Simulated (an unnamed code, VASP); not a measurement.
**Mg35Ag in two plane-wave programs**

One calculation is typed for both programs; each brings its own data sets and cutoff. How far apart do they land? The structure shown is the end of the VASP relaxation below.

Main program and level: unnamed code; plane waves, with VASP 6.6.1 beside it; single point at PBEsol.

**1. The starting structure**

The cell holds 36 atoms: 1 Ag and 35 Mg. Its edges and angles: a = 9.551 Å, b = 9.551 Å, c = 10.221 Å, α = 90.0°, β = 90.0°, γ = 120.0°. It derives from Mg. Nearest the centre at fractional (0.000, 0.000, 0.000): Ag1 at 0.00 Å, Mg19 at 3.08 Å, Mg20 at 3.08 Å, Mg35 at 3.08 Å, Mg36 at 3.08 Å, Mg23 at 3.08 Å, Mg24 at 3.08 Å, Mg17 at 3.13 Å.

**2. VASP: relaxation, PBEsol**

This run makes the geometry at which the two programs are then compared.

Lines of VASP's logs that name or quote its potential files are left out.

File INCAR:

```
SYSTEM = Mg35Ag
PREC = Normal
ENCUT = 300
EDIFF = 1E-05
NELM = 120
ISMEAR = 1
SIGMA = 0.2
LREAL = Auto
ALGO = Fast
GGA = PS
NBANDS = 68
LASPH = .TRUE.
LORBIT = 11
LWAVE = .FALSE.
LCHARG = .TRUE.
KPAR = 4
IBRION = 2
NSW = 50
ISIF = 2
EDIFFG = -0.03
POTIM = 0.4
MAXMIX = 40
ISYM = 2
```

File POSCAR:

```
Mg35Ag
1.0
    9.5507405364      0.0000000000      0.0000000000
   -4.7753702682      8.2711839294      0.0000000000
    0.0000000000      0.0000000000     10.2209444728
Ag Mg
1 35
Direct
    0.0000000000      0.0000000000      0.0000000000
    0.0000000000      0.0000000000      0.5000000000
    0.0000000000      0.3333333300      0.0000000000
    0.0000000000      0.3333333300      0.5000000000
    0.0000000000      0.6666666700      0.0000000000
    0.0000000000      0.6666666700      0.5000000000
    0.3333333300      0.0000000000      0.0000000000
    0.3333333300      0.0000000000      0.5000000000
    0.3333333300      0.3333333300      0.0000000000
    0.3333333300      0.3333333300      0.5000000000
    0.3333333300      0.6666666700      0.0000000000
    0.3333333300      0.6666666700      0.5000000000
    0.6666666700      0.0000000000      0.0000000000
    0.6666666700      0.0000000000      0.5000000000
    0.6666666700      0.3333333300      0.0000000000
    0.6666666700      0.3333333300      0.5000000000
    0.6666666700      0.6666666700      0.0000000000
    0.6666666700      0.6666666700      0.5000000000
    0.1111111100      0.2222222200      0.2500000000
    0.1111111100      0.2222222200      0.7500000000
    0.1111111100      0.5555555600      0.2500000000
    0.1111111100      0.5555555600      0.7500000000
    0.1111111100      0.8888888900      0.2500000000
    0.1111111100      0.8888888900      0.7500000000
    0.4444444400      0.2222222200      0.2500000000
    0.4444444400      0.2222222200      0.7500000000
    0.4444444400      0.5555555600      0.2500000000
    0.4444444400      0.5555555600      0.7500000000
    0.4444444400      0.8888888900      0.2500000000
    0.4444444400      0.8888888900      0.7500000000
    0.7777777800      0.2222222200      0.2500000000
    0.7777777800      0.2222222200      0.7500000000
    0.7777777800      0.5555555600      0.2500000000
    0.7777777800      0.5555555600      0.7500000000
    0.7777777800      0.8888888900      0.2500000000
    0.7777777800      0.8888888900      0.7500000000
```

File KPOINTS:

```
Automatic mesh
0
Gamma
4 4 4
0 0 0
```

Potentials, in the order of the species: Ag and Mg (PBE family, release 64).

Launch:

```bash
> mpirun -np 4 vasp_std
```

Numbers of over 12 decimals in the logs are rounded to 6 here.

What it wrote:

```text
[banner, memory and clock lines left out]
running    4 mpi-ranks, on    1 nodes
[...]
|                                                                             |
|               ----> ADVICE to this user running VASP <----                  |
|                                                                             |
|     You enforced a specific xc type in the INCAR file but a different       |
|     [... a line on the potential file left out ...]
|     I HOPE YOU KNOW WHAT YOU ARE DOING!                                     |
|                                                                             |

 LDA part: xc-table for (Slater+PW92), standard interpolation
 POSCAR, INCAR and KPOINTS ok, starting setup
[...]
entering main loop
       N       E                     dE             d eps       ncg     rms          rms(c)
DAV:   1     0.738128906232E+02    0.73813E+02   -0.17112E+04  1632   0.562E+02
DAV:   2    -0.567265377810E+02   -0.13054E+03   -0.11765E+03  1980   0.890E+01
DAV:   3    -0.645038107909E+02   -0.77773E+01   -0.75637E+01  2032   0.186E+01
DAV:   4    -0.645988011194E+02   -0.94990E-01   -0.94665E-01  1928   0.238E+00
[...]
RMM:  10    -0.637757165373E+02    0.29796E-03   -0.18400E-03  1634   0.105E-01    0.346E-02
RMM:  11    -0.637757383398E+02   -0.21803E-04   -0.20898E-04  1611   0.321E-02    0.188E-02
RMM:  12    -0.637757347808E+02    0.35590E-05   -0.46011E-05  1387   0.191E-02
   1 F= -.63775735E+02 E0= -.63764543E+02  d E =-.637757E+02
[... from here on, the cycles between the ionic steps are left out ...]
   2 F= -.63796841E+02 E0= -.63785500E+02  d E =-.211062E-01
   3 F= -.63841308E+02 E0= -.63829654E+02  d E =-.655733E-01
   4 F= -.63843621E+02 E0= -.63832034E+02  d E =-.678866E-01
   5 F= -.63857083E+02 E0= -.63845340E+02  d E =-.813484E-01
   6 F= -.63859353E+02 E0= -.63847606E+02  d E =-.227001E-02
   7 F= -.63861675E+02 E0= -.63849924E+02  d E =-.459140E-02
[...]
reached required accuracy - stopping structural energy minimisation
```

From OUTCAR (step 2):

```text
  Total       -2.1798801     -2.1798801     -3.9478966     -0.0000000      0.0000000      0.0000000
  in kB       -4.3256106     -4.3256106     -7.8339465     -0.0000000      0.0000000      0.0000000
  external PRESSURE =      -5.4950559 kB  Pullay stress =       0.0000000 kB

 POSITION                                       TOTAL-FORCE (eV/Angst)
 -----------------------------------------------------------------------------------
     -0.00000      0.00000      0.00000        -0.000000     -0.000000     -0.000000
     -0.00000      0.00000      5.11047        -0.000000     -0.000000     -0.000000
      7.97284      2.69966     10.22094        -0.001374      0.003532     -0.000000
     -1.58088      2.75216      5.11047         0.000180      0.008516     -0.000000
      6.32440      5.55486      0.00000         0.002372     -0.002956     -0.000000
     -3.18238      5.52602      5.11047         0.007465     -0.004102     -0.000000
      3.12692      0.01667      0.00000         0.003746     -0.000576     -0.000000
     -1.60149      8.26419      5.11047         0.007285     -0.004414     -0.000000
      1.57790      2.69966      0.00000         0.001374      0.003532     -0.000000
      1.58088      2.75216      5.11047        -0.000180      0.008516     -0.000000
     -0.00000      5.51412      0.00000        -0.000000     -0.000000     -0.000000
     -0.00000      5.51412      5.11047        -0.000000     -0.000000     -0.000000
      6.42382      0.01667      0.00000        -0.003746     -0.000576     -0.000000
      1.60149      8.26419      5.11047        -0.007285     -0.004414     -0.000000
[...]
-----------------------------------------------------------------------------------
    total drift:                               -0.000070      0.000040      0.000000

  FREE ENERGIE OF THE ION-ELECTRON SYSTEM (eV)
  ---------------------------------------------------
  free  energy   TOTEN  =       -63.8616745419 eV

  energy  without entropy=      -63.8264229187  energy(sigma->0) =      -63.84992400

 reached required accuracy - stopping structural energy minimisation

[... 2 further parts left out ...]
[key lines of the parts left out:]
E-fermi :   2.7423
```

**3. The unnamed code: single point, PBEsol**

The unnamed code runs on its default PAW (the set named soft_2) files.

The same cell, functional, mesh and smearing now go to the unnamed code, which takes its cutoff from its data sets.

File input.yaml:

```yaml
crystal:
  lattice:
    - [9.55074054, 0.0, 0.0]
    - [-4.77537027, 8.27118393, 0.0]
    - [0.0, 0.0, 10.22094447]
  atoms:
    - { symbol: Ag, position: [0.0, 0.0, 0.0] }
    - { symbol: Mg, position: [0.0, 0.0, 0.5] }
    - { symbol: Mg, position: [0.99798467, 0.32639329, 0.0] }
    - { symbol: Mg, position: [0.00084539, 0.33274023, 0.5] }
    - { symbol: Mg, position: [0.99798467, 0.67159138, 0.0] }
    - { symbol: Mg, position: [0.00084539, 0.66810515, 0.5] }
    - { symbol: Mg, position: [0.32840862, 0.00201533, 0.0] }
    - { symbol: Mg, position: [0.33189485, 0.99915461, 0.5] }
    - { symbol: Mg, position: [0.32840862, 0.32639329, 0.0] }
    - { symbol: Mg, position: [0.33189485, 0.33274023, 0.5] }
    - { symbol: Mg, position: [0.33333333, 0.66666667, 0.0] }
    - { symbol: Mg, position: [0.33333333, 0.66666667, 0.5] }
    - { symbol: Mg, position: [0.67360671, 0.00201533, 0.0] }
    - { symbol: Mg, position: [0.66725977, 0.99915461, 0.5] }
    - { symbol: Mg, position: [0.66666667, 0.33333333, 0.0] }
    - { symbol: Mg, position: [0.66666667, 0.33333333, 0.5] }
    - { symbol: Mg, position: [0.67360671, 0.67159138, 0.0] }
    - { symbol: Mg, position: [0.66725977, 0.66810515, 0.5] }
    - { symbol: Mg, position: [0.10867583, 0.21735165, 0.24467953] }
    - { symbol: Mg, position: [0.10867583, 0.21735165, 0.75532047] }
    - { symbol: Mg, position: [0.11079793, 0.55539897, 0.24874918] }
    - { symbol: Mg, position: [0.11079793, 0.55539897, 0.75125082] }
    - { symbol: Mg, position: [0.10867583, 0.89132417, 0.24467953] }
    - { symbol: Mg, position: [0.10867583, 0.89132417, 0.75532047] }
    - { symbol: Mg, position: [0.4456972, 0.2228486, 0.25110467] }
    - { symbol: Mg, position: [0.4456972, 0.2228486, 0.74889533] }
    - { symbol: Mg, position: [0.44460103, 0.55539897, 0.24874918] }
    - { symbol: Mg, position: [0.44460103, 0.55539897, 0.75125082] }
    - { symbol: Mg, position: [0.44460103, 0.88920207, 0.24874918] }
    - { symbol: Mg, position: [0.44460103, 0.88920207, 0.75125082] }
    - { symbol: Mg, position: [0.7771514, 0.2228486, 0.25110467] }
    - { symbol: Mg, position: [0.7771514, 0.2228486, 0.74889533] }
    - { symbol: Mg, position: [0.7771514, 0.5543028, 0.25110467] }
    - { symbol: Mg, position: [0.7771514, 0.5543028, 0.74889533] }
    - { symbol: Mg, position: [0.78264835, 0.89132417, 0.24467953] }
    - { symbol: Mg, position: [0.78264835, 0.89132417, 0.75532047] }
hamiltonian:
  xc: pbesol
  pseudopotentials: { kind: paw }
kpoints:
  mp_grid: { grid: [4, 4, 4] }
scf:
  occupations: { method: methfessel_paxton, width: 0.2 }
  n_extra_bands: 13
output:
  forces: true
  eigenvalues: true
```

Launch:

```bash
> dft run input.yaml --threads 8 --pin off --max-ram 18432MiB --backend cpu --events-out ev --progress --plain --runs-dir out
```

What it wrote:

```text
scf.n_extra_bands = 13 over 185 filled bands (N_el = 369.0): the run solves 198 bands
Engine: dft, aarch64-unknown-linux-gnu
Pseudopotentials: kind: paw
Pseudopotential: Ag, paw, valence charge 19, recommended cutoff 420 eV (normal), Ag.paw
Pseudopotential: Mg, paw, valence charge 10, recommended cutoff 420 eV (normal), Mg.paw
Functional definition: PBEsol
  exchange = pbesol_x
  correlation = pbesol_c
Crystal: 36 atoms, lattice volume = 807.413 Å³
Basis set: ecut = 420 eV, 15731 PW (Γ), exchange–correlation on 128×128×144 points (8 copies of the dense FFT grid, shifted against one another)
Bands: 198, of which v1, the nominal top of the filled ones, is band 185 counted from 1 (184 counted from 0)
Symmetry: 12 space group operations
Space group: P-6m2 (ITA 187), of the structure as read, at distance tolerance 9.3e-5 Å
k-points: 12 of 64 (time reversal used)
Non-local potential: Ag, projectors of the file, l = 0: 3, l = 1: 2, l = 2: 2, l = 3: 1
Non-local potential: Mg, projectors of the file, l = 0: 3, l = 1: 2, l = 2: 1
PAW form: soft (Blöchl's): semilocal exchange-correlation on the pseudo side does not see the compensation charge
PAW frozen core: Ag, regenerated for the run's functional, and the local potential with it (the file was generated under x = pbe(κ = 0.804, μ = 0.219515), c = pbe(β = 0.066725))
PAW frozen core: Mg, regenerated for the run's functional, and the local potential with it (the file was generated under x = pbe(κ = 0.804, μ = 0.219515), c = pbe(β = 0.066725))
PAW one-centre angular grid: Ag, 590 points (default); XC on 64 Gauss nodes
PAW one-centre angular grid: Mg, 110 points (default); XC on 64 Gauss nodes
Initial density: superposition of atomic densities (neutral atoms: chi_scale 0, normalization atom), corrected by the library's trained network
Initial wavefunctions: pseudopotential atomic-orbital guess
Functional: x = pbesol(κ = 0.804, μ = 0.123457), c = pbesol(β = 0.046)
SCF iter   1: F=—  HF=-74444.271944 eV  |F-HF|=—  |Δ(HF+E_count)|=         —  Δρ=2.57e-3  dr2=3.74e-2  ethr=1.77e-3  ⟨swp⟩=5.1  Hψ=8050  notcnv=0
preconditioner: auto → Kerker (q_TF=auto, 2.394 Å⁻¹)  [metal: Δε(μ)=0.007 eV  Ē_g=3.894 eV  σ=0.200 eV  W_gap=0.03  n_scr=210 (ndim 8)  ℏωp=11.8 eV  f_vac=0.000  D(μ)=19.01/eV (n_scr^D=120)]
SCF iter   2: F=—  HF=-74444.255113 eV  |F-HF|=—  |Δ(HF+E_count)|=   1.68e-2  S|Δr|=    0.00e0  Δρ=1.05e-3  dr2=1.05e-2  ethr=1.01e-5  ⟨swp⟩=2.1  Hψ=5112  notcnv=0
SCF iter   3: F=—  HF=-74444.252824 eV  |F-HF|=—  |Δ(HF+E_count)|=   2.29e-3  S|Δr|=    0.00e0  Δρ=4.57e-4  dr2=2.80e-3  ethr=2.85e-6  ⟨swp⟩=2.9  Hψ=4694  notcnv=0
SCF iter   4: F=—  HF=-74444.252402 eV  |F-HF|=—  |Δ(HF+E_count)|=   4.21e-4  S|Δr|=    0.00e0  Δρ=1.88e-4  dr2=5.53e-4  ethr=7.59e-7  ⟨swp⟩=2.0  Hψ=4582  notcnv=0
SCF iter   5: F=—  HF=-74444.252286 eV  |F-HF|=—  |Δ(HF+E_count)|=   1.16e-4  S|Δr|=    0.00e0  Δρ=3.30e-5  dr2=5.31e-6  ethr=1.50e-7  ⟨swp⟩=2.0  Hψ=4156  notcnv=0
SCF iter   6: F=—  HF=-74444.252516 eV  |F-HF|=—  |Δ(HF+E_count)|=   2.29e-4  S|Δr|=    0.00e0  Δρ=4.54e-6  dr2=2.10e-7  ethr=1.44e-9  ⟨swp⟩=2.0  Hψ=4632  notcnv=0
SCF iter   7: F=-74444.252516 eV  HF=-74444.252516 eV  |F-HF|=2.16e-8  |Δ(HF+E_count)|=   1.36e-8  S|Δr|=    0.00e0  Δρ=1.64e-6  dr2=3.16e-8  ethr=2.71e-11  ⟨swp⟩=6.6  Hψ=9613  notcnv=0
SCF 1 converged in 7 iterations: F = -74444.252516 eV  dr2 = 3.16e-8
  greatest PAW one-centre occupation: 1.001 electrons in one spin orbital (limit 2), on the Ag atom at site 0 (counted from 0), in its partial waves of l = 0
SCF converged after 7 iterations
Stability not checked: this state was not tested for a lower state beside it, because cold or Methfessel-Paxton smearing, or corrected tetrahedra, fill the levels in a way that the test cannot read (fill_not_monotonic; see scf.lower_state_search)
Free energy (F): -74444.252516 eV
Harris-Foulkes:  -74444.252516 eV  (|F-HF|=2.16e-8)
Internal energy: -74444.217325 eV  (E = F + TS)
E sigma→0 (E₀):  -74444.243718 eV
Entropy (-TS):   -0.035191 eV (-0.978 meV/atom)
Fermi energy:    5.930571 eV
--- Per-component energies (eV) ---
  E_band       = -12790.320948
  E_kinetic    = 3149.231063
  E_local      = -59966.366750  (includes V_loc(G=0)·N_el)
  E_nonlocal   = 3453.210018
  E_hartree    = 21717.802279
  E_xc         = -1169.338990
  E_vxc        = -1512.254327  (∫ρ·V_xc dr)
  E_paw        = -13677.681122  (= ΣΔE_a)
  E_vpaw       = -1349.733564  (= ΣTr[D̂ρ^β])
  E_aug_tail   = 0.000208  (compensation charges beyond the density's cutoff)
  E_ewald      = -27953.456951
  E_core_change = 2.382918  (= ΣΔE_core)
  E_smearing   = -0.035191  (= −TS)
  E_closure    = 0.000000  (closes the sum)
  Σ components = -74444.252516   (vs F -74444.252516, Δ=0.00e0)
--- Forces (eV/Å), atoms counted from 1 ---
  atom   1  Ag     0.00000000    -0.00000000     0.00000000
  atom   2  Mg     0.00000000    -0.00000000     0.00000000
  atom   3  Mg    -0.00060680     0.00266535     0.00000000
  atom   4  Mg    -0.00012885     0.00856364     0.00000000
  atom   5  Mg     0.00200486    -0.00185818     0.00000000
  atom   6  Mg     0.00735190    -0.00439341     0.00000000
  atom   7  Mg     0.00261166    -0.00080717     0.00000000
  atom   8  Mg     0.00748075    -0.00417023     0.00000000
  atom   9  Mg     0.00060680     0.00266535     0.00000000
  atom  10  Mg     0.00012885     0.00856364     0.00000000
  atom  11  Mg     0.00000000     0.00000000     0.00000000
  atom  12  Mg     0.00000000    -0.00000000     0.00000000
  atom  13  Mg    -0.00261166    -0.00080717     0.00000000
  atom  14  Mg    -0.00748075    -0.00417023     0.00000000
  atom  15  Mg     0.00000000    -0.00000000     0.00000000
  atom  16  Mg     0.00000000    -0.00000000     0.00000000
  atom  17  Mg    -0.00200486    -0.00185818     0.00000000
  atom  18  Mg    -0.00735190    -0.00439341     0.00000000
  atom  19  Mg     0.00000000     0.00679881    -0.00919132
  atom  20  Mg     0.00000000     0.00679881     0.00919132
  atom  21  Mg    -0.00050421    -0.00029110    -0.00359021
  atom  22  Mg    -0.00050421    -0.00029110     0.00359021
  atom  23  Mg     0.00588794    -0.00339941    -0.00919132
  atom  24  Mg     0.00588794    -0.00339941     0.00919132
[...]
atom  29  Mg    -0.00000000     0.00058221    -0.00359021
  atom  30  Mg    -0.00000000     0.00058221     0.00359021
  atom  31  Mg     0.00088203    -0.00050924     0.00909227
  atom  32  Mg     0.00088203    -0.00050924    -0.00909227
  atom  33  Mg     0.00000000     0.00101848     0.00909227
  atom  34  Mg    -0.00000000     0.00101848    -0.00909227
  atom  35  Mg    -0.00588794    -0.00339941    -0.00919132
  atom  36  Mg    -0.00588794    -0.00339941     0.00919132
  max |Σ_I F_I| component: 1.30e-17 eV/Å
--- Band table (eV; the first three rows and the last of 12) ---
  k-point 0: bands = [... 181 lower, 6.2641, 6.3518, 6.3744, 6.3744, 6.4212, 6.4478, 6.4478, 6.6142, ... 9 higher]
  k-point 1: bands = [... 181 lower, 5.5170, 5.5170, 5.9515, 5.9950, 6.0627, 6.0627, 6.1346, 6.1346, ... 9 higher]
  k-point 2: bands = [... 181 lower, 5.6854, 5.6854, 5.6925, 5.6976, 5.7140, 5.7140, 5.8237, 5.8237, ... 9 higher]
  k-point 11: bands = [... 181 lower, 5.0494, 5.0810, 5.6609, 5.6738, 6.3582, 6.3623, 6.4042, 6.4498, ... 9 higher]
```

Elapsed: 41 s, on 8 threads of Arm Neoverse N1, shared host; peak memory 5.7 GiB.

Reading the cycles: dr2 is the Hartree energy of the density residual (eV), the measure of convergence; HF is the Harris–Foulkes estimate of the energy, which meets the free energy F at convergence.

**4. Comparison**

Known differences besides the potentials themselves: the data sets hold 369 valence electrons in the unnamed code (default PAW (the set named soft_2) files) and 81 in VASP; the cutoff is 420 eV in the unnamed code and 300 eV in VASP (PREC = Normal, projectors in real space); the unnamed code makes its cores anew for this functional, VASP keeps those of its PBE data sets. Total energies have different zeros and are not compared.

VASP's last cycles still show a density residual of 4e-03, so its state may not be settled.

**5. What came out**

- r.m.s. force difference (single point, PBEsol): 0.47 meV/Å

The r.m.s. force difference is 0.47 meV/Å (single point, PBEsol), within the 12 meV/Å picked in this series as the mark of a large difference. Such differences can come from data sets, numerical settings and the points named under the comparisons, not from the functional's error against experiment.

[Lines on the potential files, build, host, timing and source positions are cut from VASP's logs without a mark.]

[Logs are printed without paths, hosts, clocks, repeated set-up lines and the standing remarks that a program may print on its own settings, such as how far it seeks lower states.]

[Hosts, paths, dates, database ids (printed as entryN), source tags and the programs' standing remarks are cut or masked in the printed files.]
